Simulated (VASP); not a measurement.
# LiH (rock salt): computed properties

Calculation: PBE GGA, VASP's PBE PAW potentials (set 64) (plane waves; VASP).

```yaml
space_group: Fm-3m (225)
cell: a = 3.998 Å, b = 3.998 Å, c = 3.998 Å, α = 90.00°, β = 90.00°, γ = 90.00°
volume_per_atom: 7.99 Å^3/atom
band gap (over mesh and band path): 2.97 eV
smallest direct gap (over mesh and band path): 2.97 eV
hill_bulk_modulus: 36.4 GPa
hill_shear_modulus: 43.5 GPa
Poisson's ratio: 0.073
band_edge_character: direct, X to X
density: 0.83 g/cm³
optical Γ-point spectrum (without LO–TO splitting): 591 (×3) cm⁻¹
C11: 84.9 GPa
C12: 12.2 GPa
C44: 49.1 GPa
```

```xyz
2
Lattice="0.0000 1.9992 1.9992 1.9992 0.0000 1.9992 1.9992 1.9992 0.0000" Properties=species:S:1:pos:R:3 pbc="T T T"
Li     0.0000     0.0000     0.0000
H      1.9992     1.9992     1.9992
```

The compound is LiH in the rock salt structure. It was relaxed first, which changed the volume by -6 %. Symmetry was kept, so distortions that lower it aren't found.
